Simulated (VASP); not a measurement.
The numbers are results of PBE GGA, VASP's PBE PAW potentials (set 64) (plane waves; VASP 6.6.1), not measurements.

A VASP calculation is set up with these files.

INCAR:
```
! general
SYSTEM =Ag2O
PREC   =Accurate
ENCUT  =620
LREAL  =.FALSE.
LASPH  =.TRUE.

! electronic loop
EDIFF  =1E-6
NELM   =100
ALGO   =Normal
LMAXMIX=4

! smearing
ISMEAR =0
SIGMA  =0.05

! functional
GGA    =PE

! ions
IBRION =2
NSW    =40
ISIF   =3
EDIFFG =-0.02
PSTRESS=100

! output
LWAVE  =.FALSE.
LCHARG =.FALSE.
```

**POSCAR**
```
Ag2O
1
    4.6399180958    -0.0000000000     0.0000000000
   -0.0000000000     4.6399180958    -0.0000000000
    0.0000000000     0.0000000000     4.6399180958
Ag O
4 2
Direct
  0.7500000000   0.2500000000   0.7500000000
  0.2500000000   0.7500000000   0.7500000000
  0.7500000000   0.7500000000   0.2500000000
  0.2500000000   0.2500000000   0.2500000000
  0.0000000000   0.0000000000   0.0000000000
  0.5000000000   0.5000000000   0.5000000000
```

**KPOINTS**
```
Automatic mesh
0
Gamma
5 5 5
0 0 0
```

POTCAR, in this order: Ag O (PBE.64 set). Program: vasp_std.

The resulting files:

**OSZICAR**
```
       N       E                     dE             d eps       ncg     rms          rms(c)
DAV:   1     0.440584080495E+03    0.44058E+03   -0.32515E+04   660   0.190E+03
DAV:   2     0.139568454615E+01   -0.43919E+03   -0.42575E+03   709   0.401E+02
DAV:   3    -0.249054867150E+02   -0.26301E+02   -0.26043E+02   758   0.953E+01
DAV:   4    -0.252830144654E+02   -0.37753E+00   -0.37681E+00   702   0.121E+01
DAV:   5    -0.252863918809E+02   -0.33774E-02   -0.33745E-02   787   0.111E+00    0.245E+01
DAV:   6    -0.213606338885E+02    0.39258E+01   -0.24266E+01   814   0.374E+01    0.139E+01
DAV:   7    -0.211577714087E+02    0.20286E+00   -0.21408E+00   702   0.124E+01    0.101E+01
DAV:   8    -0.212576885113E+02   -0.99917E-01   -0.13702E+00   716   0.637E+00    0.414E+00
DAV:   9    -0.211385307088E+02    0.11916E+00   -0.33449E-01   841   0.378E+00    0.117E+00
DAV:  10    -0.211348365198E+02    0.36942E-02   -0.52185E-02   668   0.128E+00    0.154E-01
DAV:  11    -0.211349276087E+02   -0.91089E-04   -0.67593E-04   763   0.154E-01    0.121E-01
DAV:  12    -0.211349650054E+02   -0.37397E-04   -0.88907E-05   735   0.843E-02    0.617E-02
DAV:  13    -0.211349471975E+02    0.17808E-04   -0.75760E-05   908   0.751E-02    0.104E-02
DAV:  14    -0.211349483282E+02   -0.11306E-05   -0.12517E-05   660   0.213E-02    0.964E-03
DAV:  15    -0.211349478264E+02    0.50176E-06   -0.15374E-06   404   0.821E-03
   1 F= -.14900179E+02 E0= -.14900091E+02  d E =-.149002E+02
```

File OUTCAR:
```
------------------------ aborting loop because EDIFF is reached ----------------------------------------
  FORCE on cell =-STRESS in cart. coord.  units (eV):
  Direction    XX          YY          ZZ          XY          YZ          ZX
  --------------------------------------------------------------------------------------
  Total        6.2331293      6.2331293      6.2331293      0.0000000      0.0000000      0.0000000
  in kB       99.9737025     99.9737025     99.9737025      0.0000000      0.0000000      0.0000000
  external PRESSURE =      -0.0262975 kB  Pullay stress =     100.0000000 kB
  volume of cell :       99.89
      direct lattice vectors                 reciprocal lattice vectors
     4.639918096  0.000000000  0.000000000     0.215521046  0.000000000  0.000000000
     0.000000000  4.639918096  0.000000000     0.000000000  0.215521046  0.000000000
     0.000000000  0.000000000  4.639918096     0.000000000  0.000000000  0.215521046
  FREE ENERGIE OF THE ION-ELECTRON SYSTEM (eV)
  ---------------------------------------------------
  free  energy   TOTEN  =       -21.1349478264 eV

  energy  without entropy=      -21.1347724950  energy(sigma->0) =      -21.13486016
  enthalpy is  TOTEN    =       -14.9001789198 eV   P V=        6.2347689066

 reached required accuracy - stopping structural energy minimisation
```
(Selected blocks of OUTCAR.)

The compound is Ag2O in the cuprite structure. It was relaxed first under an external pressure of 10 GPa.
